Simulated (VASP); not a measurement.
Output of a VASP run:

**OSZICAR**
```
       N       E                     dE             d eps       ncg     rms          rms(c)
DAV:   1     0.876193759523E+02    0.87619E+02   -0.11431E+04  2520   0.132E+03
DAV:   2    -0.212295346418E+02   -0.10885E+03   -0.10688E+03  3332   0.265E+02
DAV:   3    -0.254245783548E+02   -0.41950E+01   -0.41489E+01  3402   0.463E+01
DAV:   4    -0.254631978501E+02   -0.38619E-01   -0.38610E-01  3332   0.528E+00
DAV:   5    -0.254638054765E+02   -0.60763E-03   -0.60760E-03  3515   0.601E-01    0.687E+01
DAV:   6    -0.243763779769E+02    0.10874E+01   -0.34055E+00  3171   0.969E+00    0.458E+01
DAV:   7    -0.243111623852E+02    0.65216E-01   -0.15669E+00  3269   0.789E+00    0.397E+00
DAV:   8    -0.242540685952E+02    0.57094E-01   -0.31199E-01  3143   0.363E+00    0.208E+00
DAV:   9    -0.242482063040E+02    0.58623E-02   -0.41142E-02  3360   0.123E+00    0.569E-01
DAV:  10    -0.242482624390E+02   -0.56135E-04   -0.25297E-03  3241   0.350E-01    0.240E-01
DAV:  11    -0.242482626334E+02   -0.19447E-06   -0.20199E-04  3423   0.948E-02    0.688E-02
DAV:  12    -0.242482547206E+02    0.79128E-05   -0.54990E-05  3290   0.500E-02    0.169E-02
DAV:  13    -0.242482549834E+02   -0.26281E-06   -0.23868E-06  3171   0.110E-02
   1 F= -.18139022E+02 E0= -.18139079E+02  d E =-.181390E+02
```

### OUTCAR
```
------------------------ aborting loop because EDIFF is reached ----------------------------------------
  FORCE on cell =-STRESS in cart. coord.  units (eV):
  Direction    XX          YY          ZZ          XY          YZ          ZX
  --------------------------------------------------------------------------------------
  Total        6.1376177      6.1376141      6.0839511     -0.0000000     -0.0000000      0.0000000
  in kB      200.9292519    200.9291338    199.1723505     -0.0000000     -0.0000000      0.0000000
  external PRESSURE =       0.3435787 kB  Pullay stress =     200.0000000 kB
  volume of cell :       48.94
      direct lattice vectors                 reciprocal lattice vectors
     1.660257229 -2.875649029  0.000000000     0.301158153 -0.173873792  0.000000000
     1.660257229  2.875649029  0.000000000     0.301158153  0.173873792  0.000000000
     0.000000000  0.000000000  5.125379081     0.000000000  0.000000000  0.195107520
  FREE ENERGIE OF THE ION-ELECTRON SYSTEM (eV)
  ---------------------------------------------------
  free  energy   TOTEN  =       -24.2482549834 eV

  energy  without entropy=      -24.2484241102  energy(sigma->0) =      -24.24831136
  enthalpy is  TOTEN    =       -18.1390223838 eV   P V=        6.1092325996

 reached required accuracy - stopping structural energy minimisation
```
(Selected blocks of OUTCAR.)

### POSCAR
```
HfS2
1
    1.6602572290    -2.8756490295     0.0000000000
    1.6602572290     2.8756490295    -0.0000000000
    0.0000000000    -0.0000000000     5.1253790813
Hf S
1 2
Direct
  0.0000000000   1.0000000000   0.0000000000
  0.3333330000   0.6666670000   0.2925989196
  0.6666670000   0.3333330000   0.7074010804
```

Question: Write an INCAR and KPOINTS that could have produced this output.

Answer: One answer among several that fit: the input of the run itself, LDA (Ceperley-Alder, Perdew-Zunger), plane waves, VASP's LDA PAW potentials (set 64).

INCAR:
```
LWAVE=.FALSE.
ISIF=3   ! ions, shape and volume
LMAXMIX=6   ! l cut-off of mixed one-centre charges
SIGMA=0.1   ! width (eV)
ISMEAR=1   ! Methfessel-Paxton
PSTRESS=200   ! kbar
LASPH=.TRUE.
NELM=100
EDIFF=1E-6   ! SCF stop (eV)
ENCUT=500   ! plane-wave cut-off (eV)
LREAL=.FALSE.
NSW=40   ! most ionic steps
SYSTEM=HfS2
PREC=Accurate
EDIFFG=-0.02   ! ionic stop
ALGO=Normal   ! blocked Davidson
LCHARG=.FALSE.
IBRION=2   ! conjugate gradients
```

### KPOINTS
```
Automatic mesh
0
Gamma
11 11 6
0 0 0
```

POTCAR, in this order: Hf_pv S (LDA.64 set). Program: vasp_std.

The compound is HfS2 in the 1T layered structure. It was relaxed first under an external pressure of 20 GPa.
